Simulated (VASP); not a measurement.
# NaRh (P-6m2) in VASP: a series of runs

Runs on NaRh. Level: PBE. Tasks: single point, relaxation of cell and atoms.

Program: VASP 6.6.1. These are calculated values, not measurements. Logs are shortened: lines on timing, memory, paths and dates and some standing lists are left out, and cuts for length are marked.

## Step 1: The cell of the first run

The structure is hexagonal, space group P-6m2 (No. 187). Conventional cell: a = 2.769 Å, b = 2.769 Å, c = 5.011 Å, α = 90.00°, β = 90.00°, γ = 120.00°. Rh (site symmetry -6m2) has 6 Rh at 2.77 Å and 6 Na at 2.97 Å within 3.6 Å. Na (site symmetry -6m2) has 6 Na at 2.77 Å and 6 Rh at 2.97 Å within 3.6 Å.

## Step 2: Single point, PBE

Contents of INCAR:

```
  ALGO = Normal
  EDIFF = 1E-6
  ENCUT = 520
  GGA = PE
  ISIF = 2
  ISMEAR = -1
  LASPH = True
  LCHARG = True
  LELF = True
  LREAL = False
  LVHAR = True
  LWAVE = False
  NBANDS = 18
  NELM = 80
  PREC = Accurate
  SIGMA = 0.05
```

Contents of KPOINTS:

```
k-points
0
Gamma
  10 10 6
```

Contents of POSCAR:

```
NaRh
1.0
    2.7690172815      0.0000000000      0.0000000000
   -1.3845086407      2.3980393093      0.0000000000
    0.0000000000      0.0000000000      5.0111409131
Rh Na
1 1
Direct
    0.6666666667      0.3333333333      0.0000000000
    0.0000000000      0.0000000000      0.5000000000
```

Potentials or basis: VASP PAW PBE potentials, release 64 (Rh_pv, Na_pv).

The run is started by

```console
$ cat potpaw_PBE.64/Rh_pv/POTCAR potpaw_PBE.64/Na_pv/POTCAR > POTCAR
$ mpirun -np 1 vasp_std > vasp.out
```

OUTCAR:

```text
EDIFF = 1E-6
   ENCUT = 520
   GGA = PE
   ISIF = 2
   ISMEAR = -1
   LASPH = True
   LREAL = False
   NELM = 80
   PREC = Accurate

 ion  position               nearest neighbor table
   1  0.667  0.333  0.000-   2 2.97   2 2.97   2 2.97   2 2.97   2 2.97   2 2.97
   2  0.000  0.000  0.500-   1 2.97   1 2.97   1 2.97   1 2.97   1 2.97   1 2.97

  LATTYP: Found a hexagonal cell.
 ALAT       =     2.7690172815
 C/A-ratio  =     1.8097181793

  Lattice vectors:

 A1 = (   2.7690172815,   0.0000000000,   0.0000000000)
 A2 = (  -1.3845086407,   2.3980393093,   0.0000000000)
 A3 = (   0.0000000000,   0.0000000000,   5.0111409131)

Analysis of symmetry for initial positions (statically):
=====================================================================
 Subroutine PRICEL returns:
 Original cell was already a primitive cell.

 Routine SETGRP: Setting up the symmetry group for a
 hexagonal supercell.

 Subroutine GETGRP returns: Found 12 space group operations
 (whereof 12 operations were pure point group operations)
 out of a pool of 24 trial point group operations.

The static configuration has the point symmetry D_3h.

Analysis of symmetry for dynamics (positions and initial velocities):
=====================================================================
 Subroutine PRICEL returns:
 Original cell was already a primitive cell.

 Routine SETGRP: Setting up the symmetry group for a
 hexagonal supercell.

 Subroutine GETGRP returns: Found 12 space group operations
 (whereof 12 operations were pure point group operations)
 out of a pool of 24 trial point group operations.

The dynamic configuration has the point symmetry D_3h.

 Subroutine INISYM returns: Found 12 space group operations
 (whereof 12 operations are pure point group operations),
 and found     1 'primitive' translations

----------------------------------------------------------------------------------------

                                     Primitive cell

  volume of cell :      33.2750

  direct lattice vectors                    reciprocal lattice vectors
     2.769017282  0.000000000  0.000000000     0.361138952  0.208503671  0.000000000
    -1.384508641  2.398039309  0.000000000     0.000000000  0.417007343  0.000000000
     0.000000000  0.000000000  5.011140913     0.000000000  0.000000000  0.199555354

[... 73 lines left out ...]
 SYSTEM =  unknown system
   PREC   = accura    normal or accurate (medium, high low for compatibility)
   ISTART =      0    job   : 0-new  1-cont  2-samecut
   ICHARG =      2    charge: 1-file 2-atom 10-const
   ISPIN  =      1    spin polarized calculation?
   LNONCOLLINEAR =      F non collinear calculations
   LSORBIT =      F    spin-orbit coupling
   LASPH  =      T    aspherical Exc in radial PAW
   ENCUT  =  520.0 eV  38.22 Ry    6.18 a.u.   5.15  5.15  9.32*2*pi/ulx,y,z
   NELM   =     80;   NELMIN=  2; NELMDL= -5     # of ELM steps
   EDIFF  = 0.1E-05   stopping-criterion for ELM
   LREAL  =      F    real-space projection
   EDIFFG = 0.1E-04   stopping-criterion for IOM
   NSW    =      0    number of steps for IOM
   IBRION =     -1    ionic relax: 0-MD 1-quasi-New 2-CG
   NFREE  =      0    steps in history (QN), initial steepest desc. (CG)
   ISIF   =      2    stress and relaxation
   ISYM   =      2    0-nonsym 1-usesym 2-fastsym
   POTIM  = 0.5000    time-step for ionic-motion
   TEBEG  =    0.0;   TEEND  =   0.0 temperature during run
   PSTRESS=    0.0 pullay stress
   NELECT =      22.0000    total number of electrons
   NUPDOWN=      -1.0000    fix difference up-down
   EMIN   =  10.00;   EMAX   =-10.00  energy-range for DOS
   EFERMI =   0.00;   METHOD = LEGACY
   ISMEAR =    -1;   SIGMA  =   0.05  broadening in eV -4-tet -1-fermi 0-gaus
   EFERMI_NEDOS =   21; number of points for ismear=-14 and -15
   IALGO  =     38    algorithm
   IMIX   =      4    mixing-type and parameters
     AMIX     =   0.40;   BMIX     =  1.00
     AMIX_MAG =   1.60;   BMIX_MAG =  1.00
  volume/ion in A,a.u.               =      16.64       112.28
  Fermi-wavevector in a.u.,A,eV,Ry     =   1.426186  2.695101 27.674342  2.034007
  Thomas-Fermi vector in A             =   2.546490
   LORBIT       =      0    0 simple, 1 ext, 2 COOP (PROOUT), +10 PAW based schemes
   GGA     = PE    functional components
   LHFCALC =     F    Hartree Fock is set to
   AEXX    =    0.0000 exact exchange contribution
   IVDW    =     0    specifies the selected vdW correction
   LEPSILON=     F    determine dielectric tensor
   LRPA    =     F    only Hartree local field effects (RPA)
 non-spin polarized calculation
  energy-cutoff  :      520.00
  volume of cell :       33.28
 maximum number of plane-waves:       908
 NGX is ok and might be reduce to    24
   NGX = 11   NGY = 11   NGZ = 19

 number of electron      21.9999993 magnetization

 Free energy of the ion-electron system (eV)
  ---------------------------------------------------
  ext. energy  EPLUGINS =         0.00000000
  ---------------------------------------------------
  free energy    TOTEN  =        -7.95012104 eV

  energy without entropy =       -7.92156012  energy(sigma->0) =       -7.93584058

 E-fermi :   5.7420     XC(G=0): -10.8522

 val. band max:        5.7408292629   @ k =   0.1000   0.1000   0.5000
 cond. band min:       5.7421666806   @ k =   0.1000   0.1000   0.3333
 fundamental gap:      0.0013374178
 Fermi energy:         5.7419629124

 k-point     1 :       0.0000    0.0000    0.0000
  band No.  band energies     occupation
      1     -39.8107      2.00000
      2     -39.8107      2.00000
      3     -39.6792      2.00000
      4     -18.4656      2.00000
      5     -18.4240      2.00000
      6     -18.4240      2.00000
[... 481 lines left out ...]
      5     -18.5392      2.00000
      6     -18.3881      2.00000
[... 10 lines left out ...]
     17      17.9323      0.00000
     18      19.2603      0.00000

 [... further k-points ...]
[... 5 lines left out ...]
  --------------------------------------------------------------------------------------
  -------------------------------------------------------------------------------------
  Total        0.0083874      0.0083874      0.0162592      0.0000000      0.0000000      0.0000000
  in kB        0.4038492      0.4038492      0.7828722      0.0000000      0.0000000      0.0000000
  external PRESSURE =       0.5301902 kB  Pullay stress =       0.0000000 kB

 VOLUME and BASIS-vectors are now :
 -----------------------------------------------------------------------------
  energy-cutoff  :      520.00
  volume of cell :       33.28
      direct lattice vectors                 reciprocal lattice vectors
     2.769017282  0.000000000  0.000000000     0.361138952  0.208503671  0.000000000
    -1.384508641  2.398039309  0.000000000     0.000000000  0.417007343  0.000000000
     0.000000000  0.000000000  5.011140913     0.000000000  0.000000000  0.199555354

 POSITION                                       TOTAL-FORCE (eV/Angst)
 -----------------------------------------------------------------------------------
      1.38451      0.79935      0.00000        -0.000000     -0.000000      0.000000
      0.00000      0.00000      2.50557         0.000000      0.000000      0.000000
 -----------------------------------------------------------------------------------
    total drift:                               -0.000000      0.000000      0.000000

  FREE ENERGIE OF THE ION-ELECTRON SYSTEM (eV)
  ---------------------------------------------------
  free  energy   TOTEN  =        -7.9501210397 eV

  energy  without entropy=       -7.9215601160  energy(sigma->0) =       -7.93584058
```

stdout:

```text
POSCAR found type information on POSCAR RhNa
 POSCAR found :  2 types and       2 ions
 scaLAPACK will be used
 LDA part: xc-table for (Slater+PW92), standard interpolation
 POSCAR, INCAR and KPOINTS ok, starting setup
 FFT: planning ... GRIDC
 FFT: planning ... GRID_SOFT
 FFT: planning ... GRID
 WAVECAR not read
 entering main loop
```

Wall time 23 s (1 thread of Intel Xeon Platinum 8375C at 2.90GHz (Ice Lake), shared host); peak memory 0.18 GiB.

What came out:

```yaml
Free_energy: -7.9501 eV
Pressure: 0.1 GPa
Band_gap_on_the_k_mesh: zero (band 11 reaches 6.95 eV, above the bottom of band 12 at 5.67 eV)
```

## Step 3: Relaxation of cell and atoms, PBE

This run uses another cell than the first one, of 20.11 Å³/atom, 1.209 times its volume.

Contents of INCAR:

```
SYSTEM = NaRh
PREC = Accurate ; ENCUT = 600
EDIFF = 1E-6 ; ISMEAR = -1
SIGMA = 0.05 ; LREAL = .FALSE.
LASPH = .TRUE. ; NELM = 60
ALGO = Normal ; ISIF = 3
LWAVE = .FALSE. ; LCHARG = .FALSE.
GGA = PE ; IBRION = 2
NSW = 90 ; EDIFFG = -0.015
```

Contents of KPOINTS:

```
Automatic mesh
0
G
  10 10 6
  0 0 0
```

Contents of POSCAR:

```
NaRh
1.0
    3.0690000000      0.0000000000      0.0000000000
   -1.5345000000      2.6578319640      0.0000000000
    0.0000000000      0.0000000000      4.9320000000
Rh Na
1 1
Direct
    0.6666666670      0.3333333330      0.0000000000
    0.0000000000      0.0000000000      0.5000000000
```

Potentials or basis: VASP PAW PBE potentials, release 64 (Rh_pv, Na_pv).

The run is started by

```console
$ cat potpaw_PBE.64/Rh_pv/POTCAR potpaw_PBE.64/Na_pv/POTCAR > POTCAR
$ mpirun -np 1 vasp_std > vasp.out
```

Wall time 2.8 min (1 thread of Intel Xeon Platinum 8375C at 2.90GHz (Ice Lake), shared host); peak memory 0.21 GiB.

It converged, with:

```yaml
Free_energy: -7.9529 eV
Relaxed_volume: 16.65 Å³/atom
Relaxed_cell: a = 2.770 Å, b = 2.770 Å, c = 5.011 Å, α = 90.00°, β = 90.00°, γ = 120.00°
Space_group_after_relaxing_to_0.05_Å: P-6m2 (No. 187)
Energy_gained_by_relaxing: 195.7 meV/atom
Ionic_steps: 9
Pressure_after_relaxing: 0.1 GPa
Band_gap_on_the_k_mesh: zero (band 11 reaches 6.94 eV, above the bottom of band 12 at 5.66 eV)
```

The path:
| step | energy change (eV) | largest force (eV/Å) | pressure (GPa) | volume (Å³) |
| --- | --- | --- | --- | --- |
| 1 | 0.0000 | 0.0000 | -9.18 | 40.23 |
| 2 | -0.3652 | 0.0000 | -1.63 | 33.83 |
| 3 | -0.3790 | 0.0000 | 1.13 | 32.73 |
| 4 | -0.3791 | 0.0000 | 1.59 | 32.59 |
| 5 | -0.3907 | 0.0000 | 0.74 | 33.02 |
| 6 | -0.3909 | 0.0000 | 0.48 | 33.12 |
| 7 | -0.3910 | 0.0000 | 0.53 | 33.09 |
| 8 | -0.3913 | 0.0000 | -0.14 | 33.36 |
| 9 | -0.3914 | 0.0000 | 0.09 | 33.29 |

Final structure:
```cif
data_structure
_symmetry_space_group_name_H-M 'P 1'
_symmetry_Int_Tables_number 1
_cell_length_a 2.7697
_cell_length_b 2.7697
_cell_length_c 5.0112
_cell_angle_alpha 90.000
_cell_angle_beta 90.000
_cell_angle_gamma 120.000
_cell_volume 33.29
loop_
_atom_site_label
_atom_site_type_symbol
_atom_site_fract_x
_atom_site_fract_y
_atom_site_fract_z
_atom_site_occupancy
Rh1 Rh 0.66667 0.33333 0.00000 1
Na1 Na 0.00000 0.00000 0.50000 1
```

Levels at points of the mesh, in eV from the Fermi level:
```
           k point  band 8  band 9  band 10  band 11  band 12  band 13  band 14  band 15
(0.00, 0.00, 0.00)   -3.30   -1.73    -1.73     0.19     0.19     0.82     4.09    16.92
(0.50, 0.00, 0.00)   -2.86   -1.23    -0.38     1.21     1.54     4.80     6.30     8.03
(0.00, 0.00, 0.50)   -2.72   -2.13    -1.73    -1.73     0.19     0.19     7.95    12.39
(0.50, 0.00, 0.50)   -3.05   -0.86    -0.38     1.21     2.37     3.18     6.33     6.65
```

Caveat: the volume moved by over 15 % at a fixed basis, so the end points are rough.
